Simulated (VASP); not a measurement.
Nd3Si2I: relaxation of cell and atoms with PBE

The system is Nd3Si2I.

```
Nd Si I
1.0
    -2.82083    2.82083    5.21016
     2.82083   -2.82083    5.21016
     2.82083    2.82083   -5.21016
Nd Si I
3 2 1
Direct
  0.75000 0.25000 0.50000
  0.25000 0.75000 0.50000
  0.00000 0.00000 0.00000
  0.79146 0.79146 0.00000
  0.20854 0.20854 0.00000
  0.50000 0.50000 0.00000
```

The cell was built from a structure type or drawn by symmetry, and may not be a known phase.

* Program: VASP 6.6.1
* Task: relaxation of cell and atoms
* Functional: PBE
* Potentials or basis: VASP PAW PBE potentials, release 64 (Nd_3, Si, I), 4f in core
* Cutoff: 500 eV
* k mesh: 3 × 3 × 3
* Occupations: gaussian, width 0.15 eV
* Spin: no spin polarisation
* Dipole correction: no
* Mended: yes
* Further INCAR settings: ALGO = Normal; EDIFF = 1e-07; IBRION = 2; EDIFFG = -0.08; NSW = 36; ISIF = 3

```yaml
Relaxed_volume: 38.15 Å³/atom
Relaxed_cell: a = 8.787 Å, b = 8.787 Å, c = 8.787 Å, α = 144.38°, β = 144.38°, γ = 51.26°
Space_group_after_relaxing_to_0.1_Å: I4/mmm (No. 139)
Energy_gained_by_relaxing: 802.4 meV/atom
Ionic_steps: 20
Pressure_after_relaxing: 0.0 GPa
Largest_force_after_relaxing: 0.023 eV/Å
Band_gap_on_the_k_mesh: zero (bands 24 and 25 overlap by 0.15 eV)
```

Forces in eV/Å, atoms in the order of the input:
```
Nd   0.000  0.000  0.000
Nd   0.000  0.000  0.000
Nd   0.000  0.000  0.000
Si   0.000  0.000  0.023
Si   0.000  0.000 -0.023
I    0.000  0.000  0.000
```

Stress tensor (GPa, compression positive):
```
-0.05  0.00  0.00
 0.00 -0.05  0.00
 0.00  0.00  0.17
```

The path:
```csv
step,energy change (eV),largest force (eV/Å),pressure (GPa),volume (Å³)
1,0.0000,7.1087,17.80,165.83
2,-3.2004,1.3110,-3.98,246.64
3,-4.0932,0.3726,0.27,208.24
4,-4.0928,0.5076,-0.15,210.55
5,-4.0942,0.4543,0.01,209.61
6,-4.1270,0.4984,0.17,209.82
7,-4.2180,0.6155,0.64,210.28
8,-4.3005,0.8629,1.69,210.61
9,-4.3110,0.8658,1.64,211.10
10,-4.3420,0.8746,1.48,212.57
11,-4.4010,0.8874,1.18,215.49
12,-4.5109,0.8690,0.63,221.29
13,-4.6922,0.6222,-0.55,232.70
14,-4.3989,1.0319,-3.24,254.77
15,-4.7477,0.2528,-1.01,236.30
16,-4.7494,0.2099,-1.11,237.10
17,-4.7759,0.0545,-1.01,236.37
18,-4.7898,0.1543,-0.93,235.49
19,-4.8108,0.0428,-0.33,231.26
20,-4.8142,0.0226,0.02,228.91
```

Final structure:
```cif
data_structure
_symmetry_space_group_name_H-M 'P 1'
_symmetry_Int_Tables_number 1
_cell_length_a 8.7871
_cell_length_b 8.7871
_cell_length_c 8.7871
_cell_angle_alpha 144.381
_cell_angle_beta 144.381
_cell_angle_gamma 51.259
_cell_volume 228.91
loop_
_atom_site_label
_atom_site_type_symbol
_atom_site_fract_x
_atom_site_fract_y
_atom_site_fract_z
_atom_site_occupancy
Nd1 Nd 0.75000 0.25000 0.50000 1
Nd2 Nd 0.25000 0.75000 0.50000 1
Nd3 Nd 0.00000 0.00000 0.00000 1
Si1 Si 0.82427 0.82427 0.00000 1
Si2 Si 0.17573 0.17573 0.00000 1
I1 I 0.50000 0.50000 0.00000 1
```

Levels at points of the mesh, in eV from the Fermi level:
```tsv
k point	band 20	band 21	band 22	band 23	band 24	band 25	band 26	band 27	band 28
(0.00, 0.00, 0.00)	-0.84	-0.84	-0.61	-0.61	-0.55	-0.15	0.18	0.21	1.11
```

Wall time 6.4 min on 1 thread of Intel(R) Xeon(R) 6975P-C (Granite Rapids) (shared host), peak memory 0.36 GiB.

Caveat: the k points lie up to 0.41 Å⁻¹ apart in the final cell; the electronic state changed during the relaxation; the volume moved by over 15 % at a fixed basis, so the end points are rough; spin-orbit coupling is left out, which moves the levels of the heavy elements; the 4f electrons are frozen in the core, so they carry no moment and show no levels; the run has no spin polarisation. Spin polarisation is off, so any magnetic state and its effect on volume and gap are missing.
